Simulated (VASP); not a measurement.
Here is a VASP 6.6.1 calculation.

Contents of INCAR:

```
SYSTEM = LiCdBO3
PREC = Accurate ; ENCUT = 520
EDIFF = 1E-6 ; ISMEAR = 0
SIGMA = 0.1 ; LREAL = .False.
LASPH = .True. ; NELM = 100
ALGO = Fast ; ISIF = 2
LWAVE = .False. ; LCHARG = .False.
GGA = PE ; NBANDS = 48
```

The input KPOINTS:

```
regular mesh
0
Gamma
  3 3 2
  0 0 0
```

POSCAR

```
LiCdBO3
1.0
    5.3547540000      0.0000000000      0.0000000000
    2.4096770000      5.7192870000      0.0000000000
    0.0000000000      0.0000000000     11.9217840000
B O Li Cd
2 6 2 2
Direct
    0.3047102855      0.7964695599      0.0677899382
    0.8914416054      0.2808353559      0.1280764691
    0.5651193637      0.7844121129      0.0383993704
    0.6734632398      0.2408912160      0.1771936146
    0.1772605447      0.7881555865      0.1586026890
    1.0140433472      0.2391948507      0.0331971289
    1.0292730607      0.3708276923      0.2135218185
    0.5547126056      0.7862030704      0.3489632927
    0.2588628771      0.4098316801      0.0809354540
    0.2226650050      0.9397573509      0.2981494213
    0.8168135140      0.4235736028      0.3664994266
    0.7365140163      0.8735036378      0.2056540363
```

Potentials or basis: VASP PAW PBE potentials, release 64 (B, O, Li_sv, Cd).

Run with:

```console
$ cat potpaw_PBE.64/B/POTCAR potpaw_PBE.64/O/POTCAR potpaw_PBE.64/Li_sv/POTCAR potpaw_PBE.64/Cd/POTCAR > POTCAR
$ mpirun -np 1 vasp_std > vasp.out
```

Q: Estimate the band gap on the k mesh.

A: 0.38 eV, indirect (least direct gap 0.42 eV).

Q: Predict the largest force.

A: 6.934 eV/Å.

Forces on the atoms (eV/Å):
```
B    6.758  1.250  0.920
B   -0.831  0.125  3.141
O   -5.172  0.072  0.298
O   -0.338  0.038 -0.399
O   -1.175 -0.631 -1.025
O    1.124 -0.347 -2.128
O    0.519 -0.462 -0.146
O    0.256 -0.227  0.566
Li  -0.180 -0.895  0.655
Li   0.061 -0.038 -0.385
Cd  -0.674  1.081 -0.785
Cd  -0.349  0.036 -0.711
```

Caveat: the k mesh is coarse (spacing up to 0.42 Å⁻¹), so the values aren't converged. As with any semilocal functional, this PBE gap is likely too small.

Run time: the PBE single point behind this (12 atoms in its input) needed 6.4 min on one MPI rank of Intel Xeon Platinum 8488C (Sapphire Rapids). The host was shared with other jobs.
